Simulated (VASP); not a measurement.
Wanted: the native input for a VASP 6.6.1 run.

```
Task                   : electrostatic potential
Functional             : PBE
Potentials or basis    : VASP PAW PBE potentials, release 64 (Al, As, Ge_d)
Cutoff                 : 520 eV
k mesh                 : 7 × 5 × 2
Occupations            : gaussian, width 0.05 eV
Spin                   : no spin polarisation
Further INCAR settings : ALGO = Fast; EDIFF = 1e-07
```

The structure of AlGe2As (an interface model) lies in POSCAR:

```
AlGe2As
1.0
    4.0130628506      0.0000000000      0.0000000000
    0.0000000000      5.6753279100      0.0000000000
    0.0000000000      0.0000000000     16.0522515501
Al As Ge
4 4 8
Direct
    0.0000000000      0.0000000000      0.0000000000
    0.5000000000      0.5000000000      0.1250229528
    0.0000000000      0.0000000000      0.2500459056
    0.5000000000      0.5000000000      0.3750688584
    0.0000000000      0.2500000000      0.1250229528
    0.5000000000      0.7500000000      0.0000000000
    0.0000000000      0.2500000000      0.3750688584
    0.5000000000      0.7500000000      0.2500459056
    0.0000000000      0.0000000000      0.5000918113
    0.5000000000      0.5000000000      0.6250688584
    0.0000000000      0.2500000000      0.6250688584
    0.5000000000      0.7500000000      0.5000918113
    0.0000000000      0.0000000000      0.7500459056
    0.5000000000      0.5000000000      0.8750229528
    0.0000000000      0.2500000000      0.8750229528
    0.5000000000      0.7500000000      0.7500459056
```

These files were run (other wordings do the same):

INCAR

```
PREC = Accurate
ENCUT = 520
EDIFF = 1E-7
ISMEAR = 0
SIGMA = 0.05
LREAL = F
LASPH = T
NELM = 80
ALGO = Fast
ISIF = 2
LWAVE = F
LCHARG = T
GGA = PE
LVHAR = T
KPAR = 8
```

KPOINTS

```
Automatic mesh
0
Gamma
  7 5 2
```

Potentials or basis: VASP PAW PBE potentials, release 64 (Al, As, Ge_d).

Command:

```bash
$ cat potpaw_PBE.64/Al/POTCAR potpaw_PBE.64/As/POTCAR potpaw_PBE.64/Ge_d/POTCAR > POTCAR
$ mpirun -np 8 vasp_std > vasp.out
```

It gave:

```json
{
 "Pressure": "2.9 GPa",
 "Largest force": "0.333 eV/Å",
 "Band gap on the k mesh": "0.63 eV, indirect (least direct gap 0.64 eV)"
}
```

It took 120 s on 8 MPI ranks on Intel(R) Xeon(R) Platinum 8559C (Emerald Rapids) (shared host), peak memory 0.74 GiB a rank.
